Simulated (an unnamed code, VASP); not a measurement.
# SnS2 in two plane-wave programs

Wanted: the spread between two codes on one cell, functional and k mesh. The structure shown is the end of the unnamed-code relaxation below.

Method: plane waves, with VASP 6.6.1 beside it; PBE with D3(BJ), in the unnamed code.

## (1) Starting point

It takes space group P-3m1 (No. 164, trigonal). Conventional cell: a = 3.670 Å, b = 3.670 Å, c = 5.806 Å, α = 90.00°, β = 90.00°, γ = 120.00°. Nearest to S lie 3 Sn at 2.58 Å. Sn has 6 S at 2.58 Å nearest. Farther neighbours and most contacts between anions are not listed.

## (2) the unnamed code: relaxation, PBE with D3(BJ)

The unnamed code runs on its default PAW (the set named soft_2) files.

This run makes the geometry at which the two programs are then compared.

Input file input.yaml:

```yaml
crystal:
  lattice:
    - [3.67, 0.0, 0.0]
    - [-1.835, 3.1783132319, 0.0]
    - [0.0, 0.0, 5.9]
  atoms:
    - { symbol: S, position: [0.3333333333, 0.6666666667, 0.0] }
    - { symbol: Sn, position: [0.0, 0.0, 0.2508474576] }
    - { symbol: S, position: [0.6666666667, 0.3333333333, 0.5016949153] }
kpoints:
  mp_grid: { grid: [8, 8, 4] }
scf:
  occupations: { method: fixed }
  max_iter: 120
hamiltonian:
  xc: pbe
  dispersion: d3bj
output: {}
relax:
  f_tol: 0.01
  max_steps: 40
  cell: { fix: [a, b, angles] }
```

On the command line:

```console
$ dft run input.yaml --threads 4 --pin off --max-ram 10240MiB --backend cpu --events-out ev --progress --plain --runs-dir out
```

Numbers of over 12 decimals in the logs are rounded to 6 here.

What it wrote:

```text
Engine: dft, x86_64-unknown-linux-gnu
Pseudopotentials: kind: paw
Pseudopotential: S, paw, valence charge 6, recommended cutoff 420 eV (normal), S.paw
Pseudopotential: Sn, paw, valence charge 14, recommended cutoff 420 eV (normal), Sn.paw
Functional definition: PBE
  parameter kappa = 0.804
  parameter beta = 0.066725
  exchange = pbe_x(kappa = kappa, mu = beta*pi^2/3)
  correlation = pbe_c(beta = beta)
Crystal: 3 atoms, lattice volume = 68.820 Å³
Basis set: ecut = 420 eV, 1339 PW (Γ), exchange–correlation on 50×50×80 points (8 copies of the dense FFT grid, shifted against one another)
Bands: 17, of which v1, the nominal top of the filled ones, is band 13 counted from 1 (12 counted from 0)
Symmetry: 12 space group operations
Space group: P-3m1 (ITA 164), of the structure as read, at distance tolerance 4.1e-5 Å
k-points: 35 of 256
Non-local potential: S, projectors of the file, l = 0: 2, l = 1: 2, l = 2: 2
Non-local potential: Sn, projectors of the file, l = 0: 2, l = 1: 2, l = 2: 2, l = 3: 2
PAW form: soft (Blöchl's): semilocal exchange-correlation on the pseudo side does not see the compensation charge
PAW one-centre angular grid: S, 110 points (default); XC on 64 Gauss nodes
PAW one-centre angular grid: Sn, 590 points (default); XC on 64 Gauss nodes
Initial density: superposition of atomic densities (neutral atoms: chi_scale 0, normalization atom), corrected by the library's trained network
Initial wavefunctions: pseudopotential atomic-orbital guess
Functional: x = pbe(κ = 0.804, μ = 0.219515), c = pbe(β = 0.066725)
SCF iter   1: F=—  HF=-7830.398057 eV  |F-HF|=—  |Δ(HF+E_count)|=         —  Δρ=1.11e-3  dr2=5.25e-4  ethr=1.77e-3  ⟨swp⟩=5.0  Hψ=2792  notcnv=0  defer=67
preconditioner: auto → Resta (q_TF=auto, 2.320 Å⁻¹)  ε∞=3.0  [insulator: Δε(μ)=1.403 eV  Ē_g=16.014 eV  n_scr=22 (ndim 8)  ℏωp=22.8 eV  f_vac=0.023  ε∞_Penn≈3.0]
SCF iter   2: F=—  HF=-7830.397506 eV  |F-HF|=—  |Δ(HF+E_count)|=   5.51e-4  Δρ=6.01e-4  dr2=2.29e-4  ethr=2.02e-6  ⟨swp⟩=2.0  Hψ=1400  notcnv=0  defer=70
SCF iter   3: F=—  HF=-7830.397691 eV  |F-HF|=—  |Δ(HF+E_count)|=   1.85e-4  Δρ=3.80e-4  dr2=7.70e-5  ethr=8.81e-7  ⟨swp⟩=2.0  Hψ=1120  notcnv=0  defer=70
SCF iter   4: F=—  HF=-7830.397726 eV  |F-HF|=—  |Δ(HF+E_count)|=   3.50e-5  Δρ=1.55e-4  dr2=1.35e-5  ethr=2.96e-7  ⟨swp⟩=2.0  Hψ=770  notcnv=0  defer=67
SCF iter   5: F=—  HF=-7830.397721 eV  |F-HF|=—  |Δ(HF+E_count)|=   4.67e-6  Δρ=3.09e-5  dr2=1.33e-6  ethr=5.20e-8  ⟨swp⟩=2.0  Hψ=1050  notcnv=0  defer=70
SCF iter   6: F=—  HF=-7830.397721 eV  |F-HF|=—  |Δ(HF+E_count)|=   2.33e-7  Δρ=1.85e-5  dr2=2.49e-7  ethr=5.11e-9  ⟨swp⟩=2.1  Hψ=731  notcnv=0  defer=70
SCF iter   7: F=-7830.397721 eV  HF=-7830.397721 eV  |F-HF|=2.00e-8  |Δ(HF+E_count)|=   7.55e-8  Δρ=5.61e-6  dr2=2.22e-8  ethr=3.85e-10  ⟨swp⟩=4.9  Hψ=2030  notcnv=0
SCF 1 converged in 7 iterations: F = -7830.397721 eV  dr2 = 2.22e-8
  greatest PAW one-centre occupation: 0.993 electrons in one spin orbital (limit 2), on the Sn atom at site 1 (counted from 0), in its partial waves of l = 2
relax step   1: F+E_penalty+E_count = -7830.39772058 eV  Δ(F+E_penalty+E_count) = +0.000e0 eV  max|allowed force component| = 5.340e-3 eV/Å  Δτ_max = 0.0000 Å  P = -0.263 GPa  Ω = 68.820 Å³  fix = [a, b, alpha, beta, gamma]  reactions: a -0.197, b -0.197 GPa  (7 SCF iters, dr2 threshold 1.00e-7 eV, accepted)
[...]
relax step   2: F+E_penalty+E_count = -7830.39924078 eV  Δ(F+E_penalty+E_count) = -1.520e-3 eV  max|allowed force component| = 1.900e-2 eV/Å  Δτ_max = 0.0167 Å  P = -0.184 GPa  Ω = 68.079 Å³  energy of the carried Pulay correction = +1.936e-4 eV  fix = [a, b, alpha, beta, gamma]  reactions: a -0.142, b -0.142 GPa  (5 SCF iters, dr2 threshold 3.00e-7 eV, accepted)
[...]
relax step   3: F+E_penalty+E_count = -7830.39948176 eV  Δ(F+E_penalty+E_count) = -2.410e-4 eV  max|allowed force component| = 2.771e-2 eV/Å  Δτ_max = 0.0050 Å  P = +0.123 GPa  Ω = 67.608 Å³  energy of the carried Pulay correction = +3.179e-4 eV  fix = [a, b, alpha, beta, gamma]  reactions: a +0.074, b +0.074 GPa  (4 SCF iters, dr2 threshold 1.81e-7 eV, accepted)
[...]
relax step   4: F+E_penalty+E_count = -7830.39953914 eV  Δ(F+E_penalty+E_count) = -5.738e-5 eV  max|allowed force component| = 1.128e-3 eV/Å  Δτ_max = 0.0005 Å  P = -0.020 GPa  Ω = 67.718 Å³  energy of the carried Pulay correction = +2.888e-4 eV  fix = [a, b, alpha, beta, gamma]  reactions: a -0.027, b -0.027 GPa  (3 SCF iters, dr2 threshold 1.23e-7 eV, accepted)
[...]
relax step   5: F+E_penalty+E_count = -7830.39928558 eV  Δ(F+E_penalty+E_count) = +2.536e-4 eV  max|allowed force component| = 1.051e-3 eV/Å  Δτ_max = 0.0000 Å  P = -0.020 GPa  Ω = 67.718 Å³  fix = [a, b, alpha, beta, gamma]  reactions: a -0.026, b -0.026 GPa  stress off target by 8.97e-3 GPa on what of the cell is left free  SCF on the basis re-selected at this cell (its energy is not comparable with the rows above)  (5 SCF iters)
basis re-selected at this cell: Δ(F+E_penalty+E_count) = +2.536e-4 eV, ΔP = -0.000 GPa vs the last step (what re-selecting the basis moved, of the pressure what is left beyond the Pulay correction that the steps carried, after the strain that the cell walked since its last selection, with what the two solves' SCF thresholds leave and, on support functions, any second-order correction that the steps lacked; it is no m [...]
SCF converged after 5 iterations
Free energy (F): -7830.399286 eV
Harris-Foulkes:  -7830.399286 eV  (|F-HF|=3.18e-11)
Internal energy: -7830.399286 eV  (E = F + TS)
E sigma→0 (E₀):  -7830.399286 eV
Fermi energy:    6.678696 eV
--- Per-component energies (eV) ---
  E_band       = -117.111383
  E_kinetic    = 400.568223
  E_local      = -1541.735744  (includes V_loc(G=0)·N_el)
  E_nonlocal   = 27.020988
  E_hartree    = 820.362331
  E_xc         = -574.771278
  E_vxc        = -268.838133  (∫ρ·V_xc dr)
  E_paw        = -5343.179274  (= ΣΔE_a)
  E_vpaw       = -374.851318  (= ΣTr[D̂ρ^β])
  E_aug_tail   = 0.000003  (compensation charges beyond the density's cutoff)
  E_ewald      = -1617.680062
  E_disp       = -0.984472  (pairwise vdW)
  E_smearing   = -0.000000  (= −TS)
  E_closure    = 0.000000  (closes the sum)
  Σ components = -7830.399286   (vs F -7830.399286, Δ=0.00e0)
--- Forces (eV/Å), atoms counted from 1 ---
  atom   1  S      0.00000000    -0.00000000     0.00105095
  atom   2  Sn     0.00000000     0.00000000     0.00000000
  atom   3  S     -0.00000000     0.00000000    -0.00105095
  max |Σ_I F_I| component: 3.70e-17 eV/Å
--- Stress (GPa, compression-positive) ---
       -0.026092       0.000000      -0.000000
       -0.000000      -0.026092       0.000000
       -0.000000       0.000000      -0.008969
  P = ⅓ Tr σ = -0.0204 GPa (-0.204 kbar)
--- Relaxed structure (4 steps of the walk, 4 accepted, 1 SCFs on fresh bases) ---
  F+E_penalty+E_count = -7830.39928558 eV   max|allowed force component| = 1.051e-3 eV/Å   (the final SCF, on the basis selected at the relaxed cell)
  cell:  # Å, volume = 67.7182 Å³
    - [3.670000, 0, 0]
    - [-1.835000, 3.178313, 0]
    - [0, 0, 5.805540]
  atoms:
    - { symbol: S, position: [0.333333, 0.666667, -0.00376023] }
    - { symbol: Sn, position: [0, 0, 0.250847] }
    - { symbol: S, position: [0.666667, 0.333333, 0.505455] }
```

The job ended after 2 s (4 threads of Intel Xeon Platinum 8488C (Sapphire Rapids), shared host; peak memory 0.45 GiB).

## (3) VASP: single point, PBE with D3(BJ)

The same cell, functional and mesh now go to VASP, with its own data sets.

Lines of VASP's logs that name or quote its potential files are left out.

Input file INCAR:

```
SYSTEM = SnS2
PREC = Accurate
ENCUT = 500
EDIFF = 1E-06
NELM = 120
ISMEAR = 0
SIGMA = 0.01
LREAL = .FALSE.
ALGO = Normal
GGA = PE
IVDW = 12
NBANDS = 19
LORBIT = 11
LWAVE = .FALSE.
LCHARG = .FALSE.
ISIF = 2
LASPH = .TRUE.
GGA_COMPAT = .FALSE.
EFERMI = MIDGAP
```

Input file POSCAR:

```
SnS2
1.0
    3.6700000000      0.0000000000      0.0000000000
   -1.8350000000      3.1783132319      0.0000000000
    0.0000000000      0.0000000000      5.8055400169
S Sn
2 1
Direct
    0.3333333333      0.6666666667      0.9962397674
    0.6666666667      0.3333333333      0.5054551479
    0.0000000000      0.0000000000      0.2508474576
```

Input file KPOINTS:

```
Automatic mesh
0
Gamma
8 8 4
0 0 0
```

Potentials, in the order of the species: S and Sn_d (PBE family, release 64).

On the command line:

```console
$ mpirun -np 1 vasp_std
```

What it wrote:

```text
[banner, memory and clock lines left out]
running    1 mpi-ranks, on    1 nodes
 distrk:  each k-point on    1 cores,    1 groups
 distr:  one band on    1 cores,    1 groups

 POSCAR found type information on POSCAR S Sn
 POSCAR found :  2 types and       3 ions
 LDA part: xc-table for (Slater+PW92), standard interpolation
 POSCAR, INCAR and KPOINTS ok, starting setup
 FFT: planning ... GRIDC
 FFT: planning ... GRID_SOFT
 FFT: planning ... GRID
 WAVECAR not read
 entering main loop
       N       E                     dE             d eps       ncg     rms          rms(c)
DAV:   1     0.211742009141E+03    0.21174E+03   -0.12485E+04  1348   0.162E+03
DAV:   2     0.110606313062E+02   -0.20068E+03   -0.19385E+03  1411   0.403E+02
DAV:   3    -0.128379029987E+02   -0.23899E+02   -0.23229E+02  1684   0.121E+02
DAV:   4    -0.136344335269E+02   -0.79653E+00   -0.79487E+00  1609   0.230E+01
DAV:   5    -0.136538432287E+02   -0.19410E-01   -0.19406E-01  1832   0.384E+00    0.865E+00
DAV:   6    -0.131762809075E+02    0.47756E+00   -0.10222E+00  2013   0.110E+01    0.623E+00
DAV:   7    -0.131535515935E+02    0.22729E-01   -0.28865E-01  1625   0.344E+00    0.207E+00
DAV:   8    -0.131531705153E+02    0.38108E-03   -0.27198E-02  1804   0.163E+00    0.645E-01
DAV:   9    -0.131535799865E+02   -0.40947E-03   -0.28535E-03  1550   0.412E-01    0.163E-01
DAV:  10    -0.131535747212E+02    0.52653E-05   -0.37131E-04  1721   0.134E-01    0.753E-02
DAV:  11    -0.131536287730E+02   -0.54052E-04   -0.81820E-05  1450   0.564E-02    0.241E-02
DAV:  12    -0.131536284331E+02    0.33989E-06   -0.35989E-06  1711   0.135E-02
   1 F= -.14137868E+02 E0= -.14137868E+02  d E =0.000000E+00
```

From OUTCAR (step 3):

```text
ion  position               nearest neighbor table
   1  0.333  0.667  0.996-   3 2.58   3 2.58   3 2.58
   2  0.667  0.333  0.505-   3 2.58   3 2.58   3 2.58
   3  0.000  0.000  0.251-   1 2.58   1 2.58   1 2.58   2 2.58   2 2.58   2 2.58

  LATTYP: Found a hexagonal cell.
 ALAT       =     3.6700000000
 C/A-ratio  =     1.5818910128

 Subroutine GETGRP returns: Found 12 space group operations
 (whereof  6 operations were pure point group operations)

The static configuration has the point symmetry C_3v.
 The point group associated with its full space group is D_3d.

 Found     35 irreducible k-points:

   k-points           NKPTS =     35   k-points in BZ     NKDIM =     35   number of bands    NBANDS=     19

   dimension x,y,z NGX =    28 NGY =   28 NGZ =   42
   dimension x,y,z NGXF=    56 NGYF=   56 NGZF=   84

   ENCUT  =  500.0 eV  36.75 Ry    6.06 a.u.   6.69  6.69 10.58*2*pi/ulx,y,z

   NELECT =      26.0000    total number of electrons

 k-points in reciprocal lattice and weights: Automatic mesh
   0.00000000  0.00000000  0.00000000       0.004
   0.12500000  0.00000000  0.00000000       0.023
   0.25000000  0.00000000  0.00000000       0.023
   0.37500000  0.00000000  0.00000000       0.023
   0.50000000  0.00000000  0.00000000       0.012
   0.12500000  0.12500000  0.00000000       0.023
   0.25000000  0.12500000  0.00000000       0.047
   0.37500000  0.12500000  0.00000000       0.047
   0.25000000  0.25000000  0.00000000       0.023
[...]
0.25000000  0.25000000  0.50000000       0.023
   0.37500000  0.25000000  0.50000000       0.023

 average (electrostatic) potential at core
       1 -85.7333       2 -85.7333       3-101.7754

 E-fermi :   5.4986

 k-point     1 :       0.0000    0.0000    0.0000
  band No.  band energies     occupation
    ...
      9       4.1038      2.00000
     10       4.1038      2.00000
     11       4.3405      2.00000
     12       4.3405      2.00000
     13       4.8310      2.00000
     14       6.5596      0.00000
     15       8.3550      0.00000
     16      10.1483      0.00000
     17      10.1483      0.00000
     18      13.8062      0.00000
    ...

 k-point     2 :       0.1250    0.0000    0.0000
  band No.  band energies     occupation
    ...
      9       2.8110      2.00000
     10       3.5687      2.00000
     11       3.7379      2.00000
     12       4.5748      2.00000
     13       4.8198      2.00000
     14       7.3533      0.00000
     15       9.0409      0.00000
     16       9.8965      0.00000
     17      10.4326      0.00000
     18      13.0979      0.00000
    ...

 k-point     3 :       0.2500    0.0000    0.0000
  band No.  band energies     occupation
    ...
      9       1.3216      2.00000
     10       2.5828      2.00000
     11       2.8876      2.00000
     12       4.5990      2.00000
     13       4.5995      2.00000
     14       7.2944      0.00000
     15       9.3824      0.00000
     16      10.8129      0.00000
     17      10.9725      0.00000
     18      11.8933      0.00000
    ...

 Edisp (eV)   -0.98424

  Total      -0.06260    -0.06260    -0.03871     0.00000     0.00000     0.00000
  in kB      -1.48114    -1.48114    -0.91596     0.00000     0.00000     0.00000
  external pressure =       -1.29 kB  Pullay stress =        0.00 kB

  energy-cutoff  :      500.00
  volume of cell :       67.72
      direct lattice vectors                 reciprocal lattice vectors
     3.670000000  0.000000000  0.000000000     0.272479564  0.157316150  0.000000000
    -1.835000000  3.178313232  0.000000000     0.000000000  0.314632299  0.000000000
     0.000000000  0.000000000  5.805540017     0.000000000  0.000000000  0.172249265

 POSITION                                       TOTAL-FORCE (eV/Angst)
 -----------------------------------------------------------------------------------
     -0.00000      2.11888      5.78371         0.000000     -0.000000      0.008301
      1.83500      1.05944      2.93444        -0.000000      0.000000     -0.008301
      0.00000      0.00000      1.45630         0.000000      0.000000     -0.000000
 -----------------------------------------------------------------------------------
    total drift:                                0.000000      0.000000     -0.000004

  FREE ENERGIE OF THE ION-ELECTRON SYSTEM (eV)
  ---------------------------------------------------
  free  energy   TOTEN  =       -14.1378676474 eV

  energy  without entropy=      -14.1378676474  energy(sigma->0) =      -14.13786765

 total charge
# of ion       s       p       d       tot
------------------------------------------
    1        1.367   2.333   0.000   3.699
    2        1.367   2.333   0.000   3.699
    3        1.023   1.029  10.138  12.190
--------------------------------------------------
tot          3.756   5.694  10.138  19.588

[... 3 further parts left out ...]
```

The gap is read on the k-mesh alone, so it is an upper bound where the band edges lie off the mesh.

## (4) Side by side

Known differences besides the potentials themselves: fixed occupations in the unnamed code, narrow Gaussian smearing in VASP; the cutoff is 420 eV in the unnamed code and 500 eV in VASP; the unnamed code's pressure holds a Pulay correction, VASP's none. Total energies have different zeros and are not compared.

Compared:

```
              quantity  unnamed  VASP  difference
        pressure (GPa)   -0.02  -0.13       +0.11
gap on the k mesh (eV)   1.320  1.335      -0.015
```

The largest component of a force difference here is 7 meV/Å. A gap on the mesh is an upper bound, since the band edges may lie between its points.

## (5) Summary of results

```
difference in gap on the k mesh (single point, PBE with D3(BJ)) : -0.015 eV
```

The difference in gap on the k mesh is -0.015 eV (single point, PBE with D3(BJ)), within the 0.08 eV picked in this series as the mark of a large difference. How closely two codes agree says nothing of how well the functional describes the real material.

[Lines on the potential files, build, host, timing and source positions are cut from VASP's logs without a mark.]

[Logs are printed without paths, hosts, clocks, repeated set-up lines and the standing remarks that a program may print on its own settings, such as how far it seeks lower states.]

[Hosts, paths, dates, database ids (printed as entryN), source tags and the programs' standing remarks are cut or masked in the printed files.]

[VASP runs that did not converge can be left out without a line of their own.]
